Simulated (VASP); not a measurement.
Data:

```
CELL_PARAMETERS angstrom
      8.07153     0.00000     0.00000
      0.00000     8.07153     0.00000
      0.00000     0.00000     8.07153
ATOMIC_POSITIONS crystal
  Al 0.50000 0.00000 0.00000
  Al 0.75000 0.25000 0.00000
  Al 0.75000 0.00000 0.25000
  Al 0.00000 0.00000 0.00000
  Al 0.25000 0.25000 0.00000
  Al 0.50000 0.50000 0.00000
  Al 0.75000 0.75000 0.00000
  Al 0.25000 0.00000 0.25000
  Al 0.50000 0.25000 0.25000
  Al 0.75000 0.50000 0.25000
  Al 0.50000 0.00000 0.50000
  Al 0.75000 0.25000 0.50000
  Al 0.75000 0.00000 0.75000
  Al 0.00000 0.50000 0.00000
  Al 0.25000 0.75000 0.00000
  Al 0.00000 0.25000 0.25000
  Al 0.24880 0.49923 0.25461
  Al 0.50000 0.75000 0.25000
  Al 0.00000 0.00000 0.50000
  Al 0.25455 0.25268 0.50207
  Al 0.49877 0.49478 0.49668
  Al 0.75000 0.75000 0.50000
  Al 0.25000 0.00000 0.75000
  Al 0.50000 0.25000 0.75000
  Al 0.75000 0.50000 0.75000
  Al 0.00000 0.75000 0.25000
  Al 0.00262 0.50000 0.50577
  Al 0.24796 0.74716 0.50076
  Al 0.00000 0.25000 0.75000
  Al 0.24859 0.49906 0.74602
  Al 0.50000 0.75000 0.75000
  Al 0.00000 0.75000 0.75000
  H  0.25413 0.49988 0.50540
```

Method: PBE GGA, VASP's PBE PAW potentials (set 64) (plane waves; VASP 6.6.1). Run with PREC = Normal, LREAL = Auto, ISYM = 0, EDIFF = 1E-5, 400 eV cut-off, 3×3×3 Γ-centred mesh, first-order Methfessel-Paxton smearing of 0.10 eV, potentials Al H.

The ions are relaxed. Which structure does the run end with?

```
CELL_PARAMETERS angstrom
      8.07153     0.00000     0.00000
      0.00000     8.07153     0.00000
      0.00000     0.00000     8.07153
ATOMIC_POSITIONS crystal
  Al 0.50060 0.99958 0.99985
  Al 0.75026 0.24941 0.00020
  Al 0.75006 0.99982 0.24937
  Al 0.99939 0.00001 0.00046
  Al 0.24992 0.24869 0.00031
  Al 0.50101 0.50003 0.00057
  Al 0.74977 0.75062 0.00012
  Al 0.24996 0.99984 0.24880
  Al 0.49990 0.24981 0.24975
  Al 0.75059 0.49990 0.24871
  Al 0.50148 0.99950 0.49999
  Al 0.75030 0.24820 0.50002
  Al 0.74995 0.99981 0.75062
  Al 0.99869 0.49993 0.00009
  Al 0.24995 0.75112 0.00036
  Al 0.00061 0.25038 0.25095
  Al 0.24945 0.49973 0.24527
  Al 0.49946 0.74938 0.25041
  Al 0.99892 0.99993 0.50004
  Al 0.25073 0.24371 0.50047
  Al 0.50652 0.49906 0.49924
  Al 0.75006 0.75103 0.50002
  Al 0.25010 0.99972 0.75157
  Al 0.50014 0.25005 0.75012
  Al 0.74958 0.49995 0.75163
  Al 0.00020 0.74952 0.25071
  Al 0.99439 0.49965 0.50124
  Al 0.24974 0.75547 0.50019
  Al 0.00038 0.24992 0.75012
  Al 0.25012 0.49982 0.75648
  Al 0.49960 0.74919 0.74932
  Al 0.00009 0.74997 0.75016
  H  0.25349 0.50005 0.50414
```

How much energy does the relaxation gain?

The energy (σ→0) changes by -4.4 meV/atom, in 7 ionic steps.

The cell is a supercell with a defect, built from Al (fcc): H_i, with H started near an octahedral site. The relaxation stays near that site and doesn't test the tetrahedral one, so it needn't give the most stable place for H. The run is not spin-polarised, so no state with unpaired spins was tried.
